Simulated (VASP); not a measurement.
# YbNiO3 (Pm-3m) in VASP: single point with r2SCAN

Aim: the single point of YbNiO3 with r2SCAN.

Everything below comes from runs of VASP 6.6.1. Logs are shortened: lines on timing, memory, paths and dates and some standing lists are left out, and cuts for length are marked.

## 1. The cell of the first run

Symmetry: Pm-3m, No. 221, cubic system. The conventional cell has a = 3.706 Å, b = 3.706 Å, c = 3.706 Å, α = 90.00°, β = 90.00°, γ = 90.00°. Within 2.5 Å of O (site symmetry 4/mmm) lie 2 Ni at 1.85 Å. Yb (site symmetry m-3m) has 12 O at 2.62 Å and 8 Ni at 3.21 Å within 3.5 Å. Ni (site symmetry m-3m) has 6 O at 1.85 Å within 2.5 Å.

## 2. Single point, r2SCAN

The input, POSCAR:

```
YbNiO3
1.0
    3.7056561900      0.0000000000      0.0000000000
    0.0000000000      3.7056561900      0.0000000000
    0.0000000000      0.0000000000      3.7056561900
O Yb Ni
3 1 1
Direct
    0.5000000000      0.5000000000      0.0000000000
    0.0000000000      0.5000000000      0.5000000000
    0.5000000000      0.0000000000      0.5000000000
    0.0000000000      0.0000000000      0.0000000000
    0.5000000000      0.5000000000      0.5000000000
```

The input, INCAR.step1:

```
PREC = Accurate ; ENCUT = 800
ISMEAR = 1 ; SIGMA = 0.0166
LREAL = False ; LASPH = True
NELM = 200 ; NBANDS = 34
GGA = PE ; ALGO = Normal
EDIFF = 1E-5 ; LWAVE = True
LCHARG = False ; GGA_COMPAT = False
LMAXMIX = 6
```

The input, INCAR.step2:

```
PREC = Accurate ; ENCUT = 800
EDIFF = 1E-6 ; ISMEAR = 1
SIGMA = 0.0166 ; LREAL = False
LASPH = True ; NELM = 200
ALGO = Normal ; ISIF = 2
LWAVE = False ; LCHARG = True
METAGGA = R2SCAN ; LMIXTAU = True
LELF = True ; LVHAR = True
NBANDS = 34 ; ISTART = 1
GGA_COMPAT = False ; LMAXMIX = 6
```

The input, KPOINTS:

```
regular mesh
0
Gamma
  6 6 6
```

Potentials or basis: VASP PAW PBE potentials, release 64 (O, Yb, Ni).

Started as:

```sh
> cat potpaw_PBE.64/O/POTCAR potpaw_PBE.64/Yb/POTCAR potpaw_PBE.64/Ni/POTCAR > POTCAR
> cp INCAR.step1 INCAR
> mpirun -np 1 vasp_std > vasp.out
> cp INCAR.step2 INCAR
> mpirun -np 1 vasp_std > vasp.out
```

OUTCAR:

```text
PREC = Accurate
   ENCUT = 800
   EDIFF = 1E-6
   ISMEAR = 1
   LREAL = False
   LASPH = True
   NELM = 200
   ISIF = 2
   METAGGA = R2SCAN
   ISTART = 1

 ion  position               nearest neighbor table
   1  0.500  0.500  0.000-   5 1.85   5 1.85   4 2.62   4 2.62   4 2.62   4 2.62
   2  0.000  0.500  0.500-   5 1.85   5 1.85   4 2.62   4 2.62   4 2.62   4 2.62
   3  0.500  0.000  0.500-   5 1.85   5 1.85   4 2.62   4 2.62   4 2.62   4 2.62
   4  0.000  0.000  0.000-   1 2.62   2 2.62   3 2.62   2 2.62   3 2.62   1 2.62   2 2.62   2 2.62
                             1 2.62   3 2.62   3 2.62   1 2.62   5 3.21   5 3.21   5 3.21   5 3.21
   5  0.500  0.500  0.500-   1 1.85   2 1.85   3 1.85   1 1.85   3 1.85   2 1.85   4 3.21   4 3.21
                             4 3.21   4 3.21   4 3.21   4 3.21   4 3.21   4 3.21

  LATTYP: Found a simple cubic cell.
 ALAT       =     3.7056561900

  Lattice vectors:

 A1 = (   3.7056561900,   0.0000000000,   0.0000000000)
 A2 = (   0.0000000000,   3.7056561900,   0.0000000000)
 A3 = (   0.0000000000,   0.0000000000,   3.7056561900)

Analysis of symmetry for initial positions (statically):
=====================================================================
 Subroutine PRICEL returns:
 Original cell was already a primitive cell.

 Routine SETGRP: Setting up the symmetry group for a
 simple cubic supercell.

 Subroutine GETGRP returns: Found 48 space group operations
 (whereof 48 operations were pure point group operations)
 out of a pool of 48 trial point group operations.

The static configuration has the point symmetry O_h .

Analysis of symmetry for dynamics (positions and initial velocities):
=====================================================================
 Subroutine PRICEL returns:
 Original cell was already a primitive cell.

 Routine SETGRP: Setting up the symmetry group for a
 simple cubic supercell.

 Subroutine GETGRP returns: Found 48 space group operations
 (whereof 48 operations were pure point group operations)
 out of a pool of 48 trial point group operations.

The dynamic configuration has the point symmetry O_h .

 Subroutine INISYM returns: Found 48 space group operations
 (whereof 48 operations are pure point group operations),
 and found     1 'primitive' translations

----------------------------------------------------------------------------------------

                                     Primitive cell

  volume of cell :      50.8857

  direct lattice vectors                    reciprocal lattice vectors
     3.705656190  0.000000000  0.000000000     0.269857739  0.000000000  0.000000000
     0.000000000  3.705656190  0.000000000     0.000000000  0.269857739  0.000000000
     0.000000000  0.000000000  3.705656190     0.000000000  0.000000000  0.269857739

  length of vectors
     3.705656190  3.705656190  3.705656190     0.269857739  0.269857739  0.269857739

  position of ions in fractional coordinates (direct lattice)
     0.500000000  0.500000000  0.000000000
     0.000000000  0.500000000  0.500000000
     0.500000000  0.000000000  0.500000000
     0.000000000  0.000000000  0.000000000
     0.500000000  0.500000000  0.500000000

  ion indices of the primitive-cell ions
   primitive index   ion index
                 1           1
                 2           2
                 3           3
                 4           4
                 5           5

----------------------------------------------------------------------------------------

 KPOINTS: regular mesh

Automatic generation of k-mesh.
 Grid dimensions read from file:
 generate k-points for:    6    6    6

 Generating k-lattice:

  Cartesian coordinates                     Fractional coordinates (reciprocal lattice)
     0.044976290  0.000000000  0.000000000     0.166666667  0.000000000  0.000000000
     0.000000000  0.044976290  0.000000000     0.000000000  0.166666667  0.000000000
     0.000000000  0.000000000  0.044976290     0.000000000  0.000000000  0.166666667

  Length of vectors
     0.044976290  0.044976290  0.044976290

  Shift w.r.t. Gamma in fractional coordinates (k-lattice)
     0.000000000  0.000000000  0.000000000

 Subroutine IBZKPT returns following result:
 ===========================================

 Found     20 irreducible k-points:

 Following reciprocal coordinates:
            Coordinates               Weight
  0.000000  0.000000  0.000000      1.000000
  0.166667  0.000000  0.000000      6.000000
  0.333333  0.000000  0.000000      6.000000
  0.500000  0.000000  0.000000      3.000000
  0.166667  0.166667  0.000000     12.000000
  0.333333  0.166667  0.000000     24.000000
[... 12 lines left out ...]
  0.500000  0.500000  0.333333      6.000000
  0.500000  0.500000  0.500000      1.000000
   k-points           NKPTS =     20   k-points in BZ     NKDIM =     20   number of bands    NBANDS=     34
   number of dos      NEDOS =    301   number of ions     NIONS =      5
   total plane-waves  NPLWV =  46656
   dimension x,y,z NGX =    36 NGY =   36 NGZ =   36
   dimension x,y,z NGXF=    72 NGYF=   72 NGZF=   72
   ions per type =               3   1   1
   NGX,Y,Z   is equivalent  to a cutoff of  16.15, 16.15, 16.15 a.u.
   NGXF,Y,Z  is equivalent  to a cutoff of  32.30, 32.30, 32.30 a.u.
 SYSTEM =  unknown system
   PREC   = accura    normal or accurate (medium, high low for compatibility)
   ISTART =      1    job   : 0-new  1-cont  2-samecut
   ICHARG =      0    charge: 1-file 2-atom 10-const
   ISPIN  =      1    spin polarized calculation?
   LNONCOLLINEAR =      F non collinear calculations
   LSORBIT =      F    spin-orbit coupling
   LASPH  =      T    aspherical Exc in radial PAW
   ENCUT  =  800.0 eV  58.80 Ry    7.67 a.u.   8.55  8.55  8.55*2*pi/ulx,y,z
   NELM   =    200;   NELMIN=  2; NELMDL=  0     # of ELM steps
   EDIFF  = 0.1E-05   stopping-criterion for ELM
   LREAL  =      F    real-space projection
   EDIFFG = 0.1E-04   stopping-criterion for IOM
   NSW    =      0    number of steps for IOM
   IBRION =     -1    ionic relax: 0-MD 1-quasi-New 2-CG
   NFREE  =      0    steps in history (QN), initial steepest desc. (CG)
   ISIF   =      2    stress and relaxation
   ISYM   =      2    0-nonsym 1-usesym 2-fastsym
   POTIM  = 0.5000    time-step for ionic-motion
   TEBEG  =    0.0;   TEEND  =   0.0 temperature during run
   PSTRESS=    0.0 pullay stress
   NELECT =      52.0000    total number of electrons
   NUPDOWN=      -1.0000    fix difference up-down
   EMIN   =  10.00;   EMAX   =-10.00  energy-range for DOS
   EFERMI =   0.00;   METHOD = LEGACY
   ISMEAR =     1;   SIGMA  =   0.02  broadening in eV -4-tet -1-fermi 0-gaus
   EFERMI_NEDOS =   21; number of points for ismear=-14 and -15
   IALGO  =     38    algorithm
   IMIX   =      4    mixing-type and parameters
     AMIX     =   0.40;   BMIX     =  1.00
     AMIX_MAG =   1.60;   BMIX_MAG =  1.00
  volume/ion in A,a.u.               =      10.18        68.68
  Fermi-wavevector in a.u.,A,eV,Ry     =   1.648963  3.116088 36.995300  2.719078
  Thomas-Fermi vector in A             =   2.738163
   LORBIT       =      0    0 simple, 1 ext, 2 COOP (PROOUT), +10 PAW based schemes
   METAGGA = R2SCAN    functional components
   LHFCALC =     F    Hartree Fock is set to
   AEXX    =    0.0000 exact exchange contribution
   IVDW    =     0    specifies the selected vdW correction
   LEPSILON=     F    determine dielectric tensor
   LRPA    =     F    only Hartree local field effects (RPA)
 non-spin polarized calculation
 Methfessel and Paxton  Order N= 1 SIGMA  =   0.02
  energy-cutoff  :      800.00
  volume of cell :       50.89
 maximum number of plane-waves:      2632
 NGX is ok and might be reduce to    36
   NGX = 17   NGY = 17   NGZ = 17

 number of electron      52.0000003 magnetization

 Free energy of the ion-electron system (eV)
  ---------------------------------------------------
  ext. energy  EPLUGINS =         0.00000000
  ---------------------------------------------------
  free energy    TOTEN  =       -75.52524471 eV

  energy without entropy =      -75.52488219  energy(sigma->0) =      -75.52512387

 E-fermi :   4.4893     XC(G=0): -13.3120

 val. band max:        4.4840508764   @ k =   0.3333   0.0000   0.0000
 cond. band min:       4.4927479563   @ k =   0.5000   0.3333   0.0000
 fundamental gap:      0.0086970799
 Fermi energy:         4.4893252983

 k-point     1 :       0.0000    0.0000    0.0000
  band No.  band energies     occupation
      1     -48.1784      2.00000
      2     -19.5998      2.00000
      3     -19.5998      2.00000
      4     -19.5998      2.00000
      5     -15.9704      2.00000
      6     -13.8937      2.00000
[... 26 lines left out ...]
     33      11.4449      0.00000
     34      11.4449      0.00000

 k-point     2 :       0.1667    0.0000    0.0000
  band No.  band energies     occupation
      1     -48.1770      2.00000
      2     -19.7070      2.00000
      3     -19.5935      2.00000
      4     -19.5935      2.00000
      5     -15.7531      2.00000
      6     -13.9294      2.00000
[... 26 lines left out ...]
     33      11.9184      0.00000
     34      11.9184      0.00000

 k-point     3 :       0.3333    0.0000    0.0000
  band No.  band energies     occupation
      1     -48.1741      2.00000
      2     -19.9022      2.00000
      3     -19.5808      2.00000
      4     -19.5808      2.00000
      5     -15.2400      2.00000
      6     -14.1013      2.00000
[... 26 lines left out ...]
     33      12.9247      0.00000
     34      12.9247      0.00000
[... 556 lines left out ...]
 k-point    19 :       0.5000    0.5000    0.3333
  band No.  band energies     occupation
      1     -48.1634      2.00000
      2     -19.7669      2.00000
      3     -19.7669      2.00000
      4     -19.6922      2.00000
      5     -14.3387      2.00000
      6     -14.1758      2.00000
[... 26 lines left out ...]
     33      13.2543      0.00000
     34      13.6038      0.00000

 k-point    20 :       0.5000    0.5000    0.5000
  band No.  band energies     occupation
      1     -48.1621      2.00000
      2     -19.7386      2.00000
      3     -19.7386      2.00000
      4     -19.7386      2.00000
      5     -14.2319      2.00000
      6     -14.2319      2.00000
[... 26 lines left out ...]
     33      13.0951      0.00000
     34      13.0951      0.00000

------------------------ aborting loop because EDIFF is reached ----------------------------------------

  FORCE on cell =-STRESS in cart. coord.  units (eV):
  Direction    XX          YY          ZZ          XY          YZ          ZX
  --------------------------------------------------------------------------------------
  -------------------------------------------------------------------------------------
  Total       -0.4309361     -0.4309361     -0.4309361     -0.0000000      0.0000000     -0.0000000
  in kB      -13.5683824    -13.5683824    -13.5683824     -0.0000000      0.0000000     -0.0000000
  external PRESSURE =     -13.5683824 kB  Pullay stress =       0.0000000 kB

 VOLUME and BASIS-vectors are now :
 -----------------------------------------------------------------------------
  energy-cutoff  :      800.00
  volume of cell :       50.89
      direct lattice vectors                 reciprocal lattice vectors
     3.705656190  0.000000000  0.000000000     0.269857739  0.000000000  0.000000000
     0.000000000  3.705656190  0.000000000     0.000000000  0.269857739  0.000000000
     0.000000000  0.000000000  3.705656190     0.000000000  0.000000000  0.269857739

 POSITION                                       TOTAL-FORCE (eV/Angst)
 -----------------------------------------------------------------------------------
      1.85283      1.85283      0.00000         0.000000      0.000000      0.000000
      0.00000      1.85283      1.85283         0.000000      0.000000      0.000000
      1.85283      0.00000      1.85283         0.000000      0.000000      0.000000
      0.00000      0.00000      0.00000         0.000000      0.000000      0.000000
      1.85283      1.85283      1.85283         0.000000      0.000000      0.000000
 -----------------------------------------------------------------------------------
    total drift:                                0.000000      0.000000      0.000000

  FREE ENERGIE OF THE ION-ELECTRON SYSTEM (eV)
  ---------------------------------------------------
  free  energy   TOTEN  =       -75.5252447123 eV

  energy  without entropy=      -75.5248821932  energy(sigma->0) =      -75.52512387
```

Run time: 7.8 min. Hardware: 1 thread of Intel Xeon (Emerald Rapids), shared host; peak memory 0.28 GiB.

Results:

* Free energy: -75.5252 eV
* Pressure: -1.4 GPa
* Band gap on the k mesh: zero (bands 26 and 27 overlap by 0.18 eV)

Levels at points of the mesh, in eV from the Fermi level:
```tsv
k point	band 23	band 24	band 25	band 26	band 27	band 28	band 29	band 30
(0.00, 0.00, 0.00)	-0.32	-0.32	-0.32	0.01	0.01	0.01	4.39	4.39
(0.50, 0.00, 0.00)	-0.36	-0.36	-0.23	0.02	0.02	1.47	6.61	6.70
(0.50, 0.50, 0.00)	-0.38	-0.25	-0.19	-0.19	0.06	3.67	7.29	7.38
(0.50, 0.50, 0.50)	-0.37	0.11	0.11	0.11	3.68	3.68	6.41	6.41
```

Caveat: the PAW data sets were made with another functional, which shifts forces and pressure a little; spin-orbit coupling is left out, which moves the levels of the heavy elements; the run has no spin polarisation; semilocal functionals often make such compounds metallic where correlation or magnetic order opens a gap, which also shifts bond lengths.
